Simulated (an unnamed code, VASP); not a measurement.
# Cross-check of Pt (ladder Pt chain) between VASP and the unnamed code, part 2 of 2

Wanted: the spread between two codes on one cell, functional and k mesh. The structure shown is the start of the unnamed-code relaxation below; VASP solves that cell, so the two are compared at the walk's first step. Other levels of theory on this material are compared in a session of their own.

VASP 6.6.1 and the unnamed code.

So far. Step 4 (Differences): The forces differ by 31 meV/Å r.m.s., which is 4.1 % of the r.m.s. force of 0.771 eV/Å (both taken over all components). At the cell compared the moments add up to 0.55 μB in the unnamed code and 0.00 μB in VASP, so unlike magnetic states are compared.

### 5. The unnamed code: relaxation, PBEsol

Level of this step: the unnamed code beside VASP: Kohn-Sham DFT, plane waves, PBEsol (unnamed code).

The two programs are compared at the cell with which this relaxation starts, whose forces are those of its first step.

The structure compared here is the start of the unnamed-code relaxation; VASP solves that cell, so the two are compared at the walk's first step.

Input file input.yaml:

```yaml
crystal:
  lattice:
    - [9.0, 0.0, 0.0]
    - [0.0, 7.5, 0.0]
    - [0.0, 0.0, 2.66152]
  atoms:
    - { symbol: Pt, position: [0.373671111, 0.5, 0.0], spin: 0.6 }
    - { symbol: Pt, position: [0.626328889, 0.5, 0.5], spin: 0.6 }
magnetization:
  spin_polarized: true
kpoints:
  mp_grid: { grid: [1, 1, 31] }
scf:
  occupations: { method: fermi_dirac, width: 0.05 }
hamiltonian:
  xc: pbesol
relax:
  cell: { fix: [a, b, alpha, beta, gamma] }
  max_steps: 60
```

Command:

```bash
$ dft run input.yaml --threads 4 --pin off --max-ram 8192MiB --backend cpu --events-out ev --progress --plain --runs-dir out
```

Numbers of over 12 decimals in the logs are rounded to 6 here.

Output:

```text
[...]
Crystal: 2 atoms, lattice volume = 179.653 Å³
Basis set: ecut = 420 eV, 3567 PW (Γ), exchange–correlation on 128×108×36 points (8 copies of the dense FFT grid, shifted against one another)
Bands: 23, of which v1, the nominal top of the filled ones, is band 18 counted from 1 (17 counted from 0)
Symmetry: 8 space group operations
[...]
-0.000000      -0.121130       0.000000
       -0.000000       0.000000       0.017180
  P = ⅓ Tr σ = -0.0382 GPa (-0.382 kbar)
--- Relaxed structure (6 steps of the walk, 6 accepted, 1 SCFs on fresh bases) ---
[...]
cell:  # Å, volume = 165.0853 Å³
    - [9.0, 0, 0]
    - [0, 7.5, 0]
    - [0, 0, 2.445708]
  atoms:
    - { symbol: Pt, position: [0.372068, 0.5, 0] }
    - { symbol: Pt, position: [0.627932, 0.5, 0.5] }
[key lines of the parts left out:]
SCF converged after 9 iterations
Magnetization: -0.0000 μB (18.0000 up, 18.0000 down)
Free energy (F): -24763.080286 eV
Fermi energy:    -0.672263 eV
```

Elapsed: 23 s, on 4 threads of Arm Neoverse V1, shared host.

### 6. VASP: single point, PBEsol, start cell

The same cell, functional, mesh and smearing now go to VASP, with its own data sets.

Input file INCAR:

```
SYSTEM = Pt
PREC = Accurate
ENCUT = 400
EDIFF = 1E-06
NELM = 200
ISMEAR = -1
SIGMA = 0.05
LREAL = .FALSE.
ALGO = Normal
GGA = PS
NBANDS = 17
ISPIN = 2
MAGMOM = -0 -0
LASPH = .TRUE.
LMAXMIX = 4
LORBIT = 11
LWAVE = .FALSE.
LCHARG = .FALSE.
ISIF = 2
GGA_COMPAT = .FALSE.
KPAR = 2
```

Input file POSCAR:

```
Pt
1.0
    9.0000000000      0.0000000000      0.0000000000
    0.0000000000      7.5000000000      0.0000000000
    0.0000000000      0.0000000000      2.6615200000
Pt
2
Direct
    0.3736711111      0.5000000000      0.0000000000
    0.6263288889      0.5000000000      0.5000000000
```

Input file KPOINTS:

```
Automatic mesh
0
Gamma
1 1 31
0 0 0
```

PAW data sets: Pt (PBE family, release 64).

Command:

```bash
$ mpirun -np 2 vasp_std
```

Output:

```text
[banner, memory and clock lines left out]
running    2 mpi-ranks, on    1 nodes
[...]
[... a notice as in an earlier step ...]

 LDA part: xc-table for (Slater+PW92), standard interpolation
 POSCAR, INCAR and KPOINTS ok, starting setup
[...]
entering main loop
       N       E                     dE             d eps       ncg     rms          rms(c)
DAV:   1     0.101237248055E+03    0.10124E+03   -0.61473E+03  1088   0.720E+02
DAV:   2    -0.372784920398E+01   -0.10497E+03   -0.95948E+02  1501   0.145E+02
DAV:   3    -0.975663822678E+01   -0.60288E+01   -0.57893E+01  1244   0.398E+01
DAV:   4    -0.981531844019E+01   -0.58680E-01   -0.58606E-01  1272   0.429E+00
[...]
DAV:  14    -0.900110149886E+01   -0.66771E-04   -0.11262E-05  1091   0.236E-02    0.468E-03
DAV:  15    -0.900111205567E+01   -0.10557E-04   -0.24376E-06  1079   0.103E-02    0.625E-03
DAV:  16    -0.900111198807E+01    0.67599E-07   -0.60497E-08   901   0.192E-03
   1 F= -.90011120E+01 E0= -.89686817E+01  d E =-.648605E-01  mag=     0.0031
```

From OUTCAR (step 6):

```text
  Total       -2.6566985     -0.1501053     -7.5841318      0.0000000      0.0000000      0.0000000
  in kB      -23.6929610     -1.3386685    -67.6367837      0.0000000      0.0000000      0.0000000
  external PRESSURE =     -30.8894711 kB  Pullay stress =       0.0000000 kB

 POSITION                                       TOTAL-FORCE (eV/Angst)
 -----------------------------------------------------------------------------------
      3.36304      3.75000      0.00000         1.100431      0.000000      0.000000
      5.63696      3.75000      1.33076        -1.100431      0.000000      0.000000
 -----------------------------------------------------------------------------------
    total drift:                                0.000000     -0.000000      0.000000

  FREE ENERGIE OF THE ION-ELECTRON SYSTEM (eV)
  ---------------------------------------------------
  free  energy   TOTEN  =        -9.0011119881 eV

  energy  without entropy=       -8.9362515095  energy(sigma->0) =       -8.96868175

 magnetization (x)
# of ion       s       p       d       tot
------------------------------------------
    1        0.000  -0.000   0.003   0.003
    2        0.000  -0.000   0.003   0.003
--------------------------------------------------
tot          0.000  -0.000   0.006   0.006

[... 2 parts as in an earlier step ...]

[... 1 further part left out ...]
[key lines of the parts left out:]
E-fermi :  -3.1229
```

### 7. Comparison

What differs besides the data sets and the points named for the pairs above, as far as they apply: the data sets hold 36 valence electrons in the unnamed code (on its default PAW (the set named soft_2) files) and 20 in VASP; the unnamed code makes its cores anew for this functional, VASP keeps those of its PBE data sets. Total energies have different zeros and are not compared.

Forces (eV/Å; atoms numbered as in POSCAR):

```csv
atom,"unnamed code x, y, z","VASP x, y, z"
Pt1,"1.112, 0.000, 0.000","1.100, 0.000, 0.000"
Pt2,"-1.112, 0.000, 0.000","-1.100, 0.000, 0.000"
```

The forces differ by 6.7 meV/Å r.m.s., which is 1.1 % of the r.m.s. force of 0.635 eV/Å (both taken over all components). Moments aren't recorded for both runs of this pair, so they may hold unlike magnetic states.

### 8. The unnamed code: relaxation, r2SCAN

The two programs are compared at the cell with which this relaxation starts, whose forces are those of its first step.

The structure compared here is the start of the unnamed-code relaxation; VASP solves that cell, so the two are compared at the walk's first step.

input.yaml, as its differences from that of step 5:

```diff
@@ -15,3 +15,3 @@
 hamiltonian:
-  xc: pbesol
+  xc: r2scan
 relax:
```

Command:

```bash
$ dft run input.yaml --threads 4 --pin off --max-ram 8192MiB --backend cpu --events-out ev --progress --plain --runs-dir out
```

Output:

```text
[...]
Crystal: 2 atoms, lattice volume = 179.653 Å³
Basis set: ecut = 500 eV, 4539 PW (Γ), exchange–correlation on 288×240×80 points (64 copies of the dense FFT grid, shifted against one another)
Bands: 23, of which v1, the nominal top of the filled ones, is band 18 counted from 1 (17 counted from 0)
Symmetry: 8 space group operations
[...]
-0.000000      -0.121370       0.000000
       -0.000000       0.000000      -0.005817
  P = ⅓ Tr σ = -0.0668 GPa (-0.668 kbar)
--- Relaxed structure (8 steps of the walk, 7 accepted, 1 SCFs on fresh bases) ---
[...]
cell:  # Å, volume = 166.2268 Å³
    - [9.0, 0, 0]
    - [0, 7.5, 0]
    - [0, 0, 2.462619]
  atoms:
    - { symbol: Pt, position: [0.372005, 0.5, 0] }
    - { symbol: Pt, position: [0.627995, 0.5, 0.5] }
[key lines of the parts left out:]
SCF converged after 16 iterations
Magnetization: -0.3370 μB (17.8315 up, 18.1685 down)
Free energy (F): -25069.340824 eV
Fermi energy:    -0.703710 eV
```

It took 2.7 min on 4 threads of Arm Neoverse V1, shared host.

### 9. VASP: single point, r2SCAN, start cell

The same cell, functional, mesh and smearing now go to VASP, with its own data sets.

Input file INCAR:

```
SYSTEM = Pt
PREC = Accurate
ENCUT = 440
EDIFF = 1E-06
NELM = 200
ISMEAR = -1
SIGMA = 0.05
LREAL = .FALSE.
ALGO = Normal
METAGGA = R2SCAN
LASPH = .TRUE.
NBANDS = 18
ISPIN = 2
MAGMOM = -0.11 -0.11
LMAXMIX = 4
LORBIT = 11
LWAVE = .FALSE.
LCHARG = .FALSE.
ISIF = 2
GGA_COMPAT = .FALSE.
LMIXTAU = .TRUE.
KPAR = 2
```

POSCAR is that of step 6.

KPOINTS is that of step 6.

Command:

```bash
$ mpirun -np 2 vasp_std
```

Output:

```text
[banner, memory and clock lines left out]
running    2 mpi-ranks, on    1 nodes
[...]
[... a notice as in an earlier step ...]

 LDA part: xc-table for (None), standard interpolation
 POSCAR, INCAR and KPOINTS ok, starting setup
[...]
entering main loop
       N       E                     dE             d eps       ncg     rms          rms(c)
DAV:   1     0.819244668509E+01    0.81924E+01   -0.62604E+03  1152   0.715E+02
DAV:   2    -0.994639023177E+02   -0.10766E+03   -0.97463E+02  1536   0.145E+02
DAV:   3    -0.105927892423E+03   -0.64640E+01   -0.62044E+01  1316   0.394E+01
DAV:   4    -0.105991825240E+03   -0.63933E-01   -0.63775E-01  1344   0.423E+00
[...]
DAV:  28    -0.985131575222E+02   -0.21076E-04   -0.12670E-05  1162   0.334E-02    0.213E-03
DAV:  29    -0.985131699715E+02   -0.12449E-04   -0.51945E-06  1152   0.196E-02    0.782E-04
DAV:  30    -0.985131701932E+02   -0.22168E-06   -0.68635E-07   914   0.833E-03
   1 F= -.98513170E+02 E0= -.98498151E+02  d E =-.300385E-01  mag=    -0.9733
```

Parts of OUTCAR (step 9):

```text
  Total       -2.4217338     -0.1289568     -6.3882703      0.0000000      0.0000000      0.0000000
  in kB      -21.5975000     -1.1500623    -56.9718552      0.0000000      0.0000000      0.0000000
  external PRESSURE =     -26.5731392 kB  Pullay stress =       0.0000000 kB

 POSITION                                       TOTAL-FORCE (eV/Angst)
 -----------------------------------------------------------------------------------
      3.36304      3.75000      0.00000         1.005057      0.000000      0.000000
      5.63696      3.75000      1.33076        -1.005057      0.000000      0.000000
 -----------------------------------------------------------------------------------
    total drift:                                0.000000     -0.000000      0.000000

  FREE ENERGIE OF THE ION-ELECTRON SYSTEM (eV)
  ---------------------------------------------------
  free  energy   TOTEN  =       -98.5131701932 eV

  energy  without entropy=      -98.4831316846  energy(sigma->0) =      -98.49815094

 magnetization (x)
# of ion       s       p       d       tot
------------------------------------------
    1       -0.008   0.005  -0.475  -0.477
    2       -0.008   0.005  -0.475  -0.477
--------------------------------------------------
tot         -0.015   0.011  -0.949  -0.954

[... 3 further parts left out ...]
[key lines of the parts left out:]
E-fermi :  -3.0745
```

SCAN-type functionals tend to overstate the moments of itinerant magnets.

### 10. Comparison

What differs besides the data sets and the points named for the pairs above, as far as they apply: VASP starts from the moments at which the unnamed code ended; VASP keeps PBE cores, the unnamed code makes them for the functional; the data sets hold 36 valence electrons in the unnamed code (on its default PAW (the set named soft_2) files) and 20 in VASP; the cutoff is 500 eV in the unnamed code and 440 eV in VASP. Total energies have different zeros and are not compared.

Forces (eV/Å; atoms numbered as in POSCAR):

```csv
atom,"unnamed code x, y, z","VASP x, y, z"
Pt1,"1.014, 0.000, 0.000","1.005, 0.000, 0.000"
Pt2,"-1.014, 0.000, 0.000","-1.005, 0.000, 0.000"
```

The forces differ by 5.1 meV/Å r.m.s., which is 0.9 % of the r.m.s. force of 0.580 eV/Å (both taken over all components). Moments aren't recorded for both runs of this pair, so they may hold unlike magnetic states.

### 11. Outcome

```
r.m.s. force difference (single point, LDA, start cell)    : 4.1 % of the r.m.s. force
r.m.s. force difference (single point, PBEsol, start cell) : 1.1 % of the r.m.s. force
r.m.s. force difference (single point, r2SCAN, start cell) : 0.88 % of the r.m.s. force
```

In words: The r.m.s. force difference is 4.1 % of the r.m.s. force (single point, LDA, start cell), beyond the 3 % picked in this series as the mark of a large difference. The data sets hold unlike numbers of valence electrons (36 in the unnamed code and 20 in VASP), so part of the differences may come from the potentials. The single point, LDA, start cell pair compares unlike magnetic states, so its differences don't measure the programs. What causes the difference of the single point, LDA, start cell pair stays open here. 8 further pairs of this series are not shown here. How closely two codes agree says nothing of how well the functional describes the real material.

[Lines on the potential files, build, host, timing and source positions are cut from VASP's logs without a mark.]

[Logs are printed without paths, hosts, clocks, repeated set-up lines and the standing remarks that a program may print on its own settings, such as how far it seeks lower states.]

[Hosts, paths, dates, database ids (printed as entryN), source tags and the programs' standing remarks are cut or masked in the printed files.]

[VASP runs that did not converge can be left out without a line of their own.]
